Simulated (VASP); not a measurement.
Output of a VASP run:

File OUTCAR:
```
 ion  position               nearest neighbor table
   1  0.333  0.667  0.254-   3 2.73   3 2.73   3 2.73   2 3.55   2 3.55   2 3.55   2 3.61   2 3.61
                             2 3.61
   2  0.667  0.333  0.746-   3 2.73   3 2.73   3 2.73   1 3.55   1 3.55   1 3.55   1 3.61   1 3.61
                             1 3.61
   3  0.000  0.000  0.000-   1 2.73   2 2.73   2 2.73   1 2.73   2 2.73   1 2.73
  LATTYP: Found a hexagonal cell.
 ALAT       =     4.0853656910
 C/A-ratio  =     1.3175877885
 Subroutine PRICEL returns:
 Original cell was already a primitive cell.
 Subroutine GETGRP returns: Found 12 space group operations
The static configuration has the point symmetry D_3d.
The dynamic configuration has the point symmetry D_3d.
 Subroutine INISYM returns: Found 12 space group operations
 Subroutine IBZKPT returns following result:
 Found     40 irreducible k-points:

 Following reciprocal coordinates:
            Coordinates               Weight
  0.000000  0.000000  0.000000      1.000000
  0.125000  0.000000  0.000000      6.000000
  0.250000  0.000000  0.000000      6.000000
  0.375000 -0.000000  0.000000      6.000000
  0.500000  0.000000  0.000000      3.000000
  0.125000  0.125000  0.000000      6.000000
  0.250000  0.125000  0.000000     12.000000
  0.375000  0.125000  0.000000     12.000000
  0.250000  0.250000  0.000000      6.000000
  0.375000  0.250000  0.000000      6.000000
  0.000000  0.000000  0.200000      2.000000
  0.125000  0.000000  0.200000      6.000000
  0.000000  0.125000  0.200000      6.000000
  0.250000  0.000000  0.200000      6.000000
  0.000000  0.250000  0.200000      6.000000
  0.375000 -0.000000  0.200000      6.000000
 -0.000000  0.375000  0.200000      6.000000
  0.500000  0.000000  0.200000      6.000000
  0.125000  0.125000  0.200000     12.000000
  0.250000  0.125000  0.200000     12.000000
 -0.125000  0.375000  0.200000     12.000000
  0.375000  0.125000  0.200000     12.000000
 -0.125000  0.500000  0.200000     12.000000
  0.250000  0.250000  0.200000     12.000000
  0.375000  0.250000  0.200000     12.000000
  0.000000  0.000000  0.400000      2.000000
  0.125000  0.000000  0.400000      6.000000
  0.000000  0.125000  0.400000      6.000000
  0.250000  0.000000  0.400000      6.000000
  0.000000  0.250000  0.400000      6.000000
  0.375000 -0.000000  0.400000      6.000000
 -0.000000  0.375000  0.400000      6.000000
  0.500000  0.000000  0.400000      6.000000
  0.125000  0.125000  0.400000     12.000000
  0.250000  0.125000  0.400000     12.000000
 -0.125000  0.375000  0.400000     12.000000
  0.375000  0.125000  0.400000     12.000000
 -0.125000  0.500000  0.400000     12.000000
  0.250000  0.250000  0.400000     12.000000
  0.375000  0.250000  0.400000     12.000000
   k-points           NKPTS =     40   k-points in BZ     NKDIM =     40   number of bands    NBANDS=     15
   number of dos      NEDOS =    301   number of ions     NIONS =      3
   total plane-waves  NPLWV =  28224
   dimension x,y,z NGX =    28 NGY =   28 NGZ =   36
   dimension x,y,z NGXF=    56 NGYF=   56 NGZF=   72
   ions per type =               2   1
   PREC   = accura    normal or accurate (medium, high low for compatibility)
   ISTART =      0    job   : 0-new  1-cont  2-samecut
   ICHARG =      2    charge: 1-file 2-atom 10-const
   ISPIN  =      1    spin polarized calculation?
   LNONCOLLINEAR =      F non collinear calculations
   LSORBIT =      F    spin-orbit coupling
   INIWAV =      1    electr: 0-lowe 1-rand  2-diag
   ENCUT  =  400.0 eV  29.40 Ry    5.42 a.u.   6.66  6.66  8.78*2*pi/ulx,y,z
   NELM   =    100;   NELMIN=  2; NELMDL= -5     # of ELM steps
   EDIFF  = 0.1E-05   stopping-criterion for ELM
   LREAL  =      F    real-space projection
   NLSPLINE    = F    spline interpolate recip. space projectors
   LMAXMIX     =    6 max onsite mixed and CHGCAR
   VOSKOWN=      0    Vosko Wilk Nusair interpolation
...
```

### OSZICAR
```
       N       E                     dE             d eps       ncg     rms          rms(c)
DAV:   1     0.916276567637E+02    0.91628E+02   -0.80139E+03  1232   0.995E+02
DAV:   2    -0.102724734166E+02   -0.10190E+03   -0.99614E+02  1564   0.191E+02
DAV:   3    -0.139076460578E+02   -0.36352E+01   -0.36038E+01  1410   0.395E+01
DAV:   4    -0.139593348052E+02   -0.51689E-01   -0.51683E-01  1802   0.505E+00
DAV:   5    -0.139596596891E+02   -0.32488E-03   -0.32488E-03  1452   0.328E-01    0.122E+01
DAV:   6    -0.137150418798E+02    0.24462E+00   -0.26599E+00  1242   0.148E+01    0.841E+00
DAV:   7    -0.135922702385E+02    0.12277E+00   -0.62454E-01  1221   0.798E+00    0.373E+00
DAV:   8    -0.135713916239E+02    0.20879E-01   -0.70629E-02  1305   0.212E+00    0.934E-01
DAV:   9    -0.135689152573E+02    0.24764E-02   -0.10756E-02  1319   0.984E-01    0.451E-01
DAV:  10    -0.135690687392E+02   -0.15348E-03   -0.13821E-03  1403   0.269E-01    0.847E-02
DAV:  11    -0.135690335254E+02    0.35214E-04   -0.23375E-04  1494   0.138E-01    0.395E-02
DAV:  12    -0.135690342623E+02   -0.73692E-06   -0.18305E-05  1305   0.342E-02    0.352E-02
DAV:  13    -0.135690341539E+02    0.10843E-06   -0.34988E-06  1372   0.120E-02
   1 F= -.13569034E+02 E0= -.13569146E+02  d E =-.135690E+02
       N       E                     dE             d eps       ncg     rms          rms(c)
DAV:   1    -0.135691889298E+02   -0.15467E-03   -0.55283E-03  1214   0.494E-01    0.705E-02
DAV:   2    -0.135691647607E+02    0.24169E-04   -0.50267E-04  1403   0.203E-01    0.392E-02
DAV:   3    -0.135691496176E+02    0.15143E-04   -0.59267E-05  1312   0.760E-02    0.246E-02
DAV:   4    -0.135691486133E+02    0.10043E-05   -0.59034E-06  1305   0.146E-02    0.118E-02
DAV:   5    -0.135691490533E+02   -0.43998E-06   -0.26396E-06   733   0.126E-02
   2 F= -.13569149E+02 E0= -.13569279E+02  d E =-.114899E-03
```

File OUTCAR:
```
------------------------ aborting loop because EDIFF is reached ----------------------------------------
  FORCE on cell =-STRESS in cart. coord.  units (eV):
  Direction    XX          YY          ZZ          XY          YZ          ZX
  --------------------------------------------------------------------------------------
  Total        0.0368448      0.0368448      0.0477902     -0.0000000      0.0000000      0.0000000
  in kB        0.7591891      0.7591889      0.9847204     -0.0000000      0.0000000      0.0000000
  external PRESSURE =       0.8343661 kB  Pullay stress =       0.0000000 kB
  volume of cell :       77.76
      direct lattice vectors                 reciprocal lattice vectors
     2.042044273 -3.536924039  0.000000000     0.244852674 -0.141365773  0.000000000
     2.042044273  3.536924039  0.000000000     0.244852674  0.141365773 -0.000000000
     0.000000000  0.000000000  5.382896149    -0.000000000  0.000000000  0.185773601
  FREE ENERGIE OF THE ION-ELECTRON SYSTEM (eV)
  ---------------------------------------------------
  free  energy   TOTEN  =       -13.5691490533 eV

  energy  without entropy=      -13.5695387304  energy(sigma->0) =      -13.56927895

 reached required accuracy - stopping structural energy minimisation
```
(Selected blocks of OUTCAR.)

POSCAR:
```
PtTe2
1
    2.0426830156    -3.5380303740     0.0000000000
    2.0426830156     3.5380303740    -0.0000000000
   -0.0000000000     0.0000000000     5.3828279460
Te Pt
2 1
Direct
  0.3333330000   0.6666670000   0.2536133159
  0.6666670000   0.3333330000   0.7463866841
  1.0000000000   1.0000000000   0.0000000000
```

Write an INCAR and KPOINTS that could have produced this output.

One answer among several that fit: the input of the run itself, PBE GGA, plane waves, VASP's PBE PAW potentials (set 64).

KPOINTS:
```
Automatic mesh
0
Gamma
8 8 5
0 0 0
```

**INCAR**
```
! general
SYSTEM  = PtTe2
PREC    = Accurate
ENCUT   = 400
LREAL   = .False.   ! projection in real space or not
LASPH   = .True.   ! aspherical one-centre terms

! electronic loop
EDIFF   = 1E-6   ! SCF stop (eV)
NELM    = 100
ALGO    = Normal   ! blocked Davidson
LMAXMIX = 6

! smearing
ISMEAR  = 1
SIGMA   = 0.1   ! width (eV)

! functional
GGA     = PE   ! PBE

! ions
IBRION  = 2   ! conjugate gradients
NSW     = 60
ISIF    = 3   ! ions, shape and volume
EDIFFG  = -0.02   ! ionic stop

! output
LWAVE   = .False.
LCHARG  = .False.
```

POTCAR, in this order: Te Pt (PBE.64 set). Program: vasp_std.

The compound is PtTe2 in the 1T layered structure. This run relaxes it. Symmetry was kept, so distortions that lower it aren't found. The start is the result of an earlier pass.
